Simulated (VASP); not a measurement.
# MoO₂F₂: screened Coulomb integrals of an active space by constrained RPA

MoO₂F₂, molecule in box, 5 atoms in the cell. PBE, constrained RPA for the effective Coulomb interaction; PAW potentials O_GW, Mo_sv_GW, F_GW (PBE set).

Room added around the molecule (Å): 8; Target states: HOMO-2 to LUMO+1; Empty bands asked for: 337; Cutoff of the response function (eV): 80.

## Input

INCAR.step1:
```
SYSTEM = MoO2F2
ENCUT = 490 ; PREC = Accurate
ISMEAR = -1 ; SIGMA = 0.02
LASPH = .TRUE. ; EDIFF = 1E-7
GGA = PE ; ALGO = Normal
NELM = 150 ; LWAVE = .TRUE.
LCHARG = .FALSE.
```

INCAR.step2, as INCAR.step1 but for:
```
- NELM = 150
+ NELM = 40
+ NELMIN = 12
+ NBANDS = 357
+ LOPTICS = .TRUE.
```

INCAR.step3:
```
SYSTEM = MoO2F2
ALGO = CRPA
ENCUT = 490
ENCUTGW = 80
GGA = PE
ISMEAR = -1
LASPH = .True.
LCHARG = .False.
LOCALIZED_BASIS = BLOCH
LWAVE = .False.
NBANDS = 360
NCRPA_BANDS = 18 19 20 21 22
NTARGET_STATES = 18 19 20 21 22
PREC = Accurate
PRECFOCK = Fast
SIGMA = 0.02
```

KPOINTS:
```
k-points
0
Gamma
  1 1 1
```

POSCAR:
```
MoO2F2
1.0
   10.5100000000      0.0000000000      0.0000000000
    0.0000000000     10.1400000000      0.0000000000
    0.0000000000      0.0000000000     10.5200000000
O Mo F
2 1 2
Direct
    0.5523453900      0.3946005900      0.6197908700
    0.3806803100      0.5839497000      0.5811026600
    0.4933824900      0.4955670700      0.5100760500
    0.4233920100      0.3988412200      0.3802091300
    0.6193196900      0.6053994100      0.4516920100
```

Commands (each step's output is kept before the next begins):
```
cat potpaw_PBE.64/O_GW/POTCAR potpaw_PBE.64/Mo_sv_GW/POTCAR potpaw_PBE.64/F_GW/POTCAR > POTCAR
cp INCAR.step1 INCAR
mpirun -np 4 vasp_std > vasp.out
cp INCAR.step2 INCAR
mpirun -np 4 vasp_std > vasp.out
cp INCAR.step3 INCAR
mpirun -np 4 vasp_std > vasp.out
```

## Result

- Screened Coulomb integral, mean over all pairs of target states (eV): 7.78
- Bare Coulomb integral, mean over all pairs (eV): 10.12
- Screened exchange between different states, mean (eV): 0.33
- Bare exchange between different states, mean (eV): 0.60

Target levels:

| Band | Energy (eV) | Occupation |
|---|---|---|
| 18 | -8.93 | 1.00 |
| 19 | -8.91 | 1.00 |
| 20 | -7.90 | 1.00 |
| 21 | -3.50 | 0.00 |
| 22 | -3.17 | 0.00 |

Screened density-density integrals (eV):

| Band | 18 | 19 | 20 | 21 | 22 |
|---|---|---|---|---|---|
| 18 | 8.23 | 7.52 | 7.83 | 7.55 | 7.56 |
| 19 | 7.52 | 8.05 | 7.72 | 7.33 | 7.73 |
| 20 | 7.83 | 7.72 | 9.15 | 7.43 | 7.66 |
| 21 | 7.55 | 7.33 | 7.43 | 8.32 | 7.73 |
| 22 | 7.56 | 7.73 | 7.66 | 7.73 | 8.56 |

Screened exchange integrals (eV):

| Band | 18 | 19 | 20 | 21 | 22 |
|---|---|---|---|---|---|
| 18 | 8.23 | 0.33 | 0.42 | 0.46 | 0.18 |
| 19 | 0.33 | 8.05 | 0.35 | 0.14 | 0.63 |
| 20 | 0.42 | 0.35 | 9.15 | 0.31 | 0.17 |
| 21 | 0.46 | 0.14 | 0.31 | 8.32 | 0.32 |
| 22 | 0.18 | 0.63 | 0.17 | 0.32 | 8.56 |

Bare density-density integrals (eV):

| Band | 18 | 19 | 20 | 21 | 22 |
|---|---|---|---|---|---|
| 18 | 10.87 | 9.99 | 10.94 | 9.13 | 9.44 |
| 19 | 9.99 | 10.48 | 10.72 | 8.71 | 9.45 |
| 20 | 10.94 | 10.72 | 13.27 | 8.65 | 9.43 |
| 21 | 9.13 | 8.71 | 8.65 | 11.68 | 10.96 |
| 22 | 9.44 | 9.45 | 9.43 | 10.96 | 11.96 |

VASP 6.6.1 took 140 s on 4 cores (Intel Xeon 6975P-C (Granite Rapids)), a shared host.
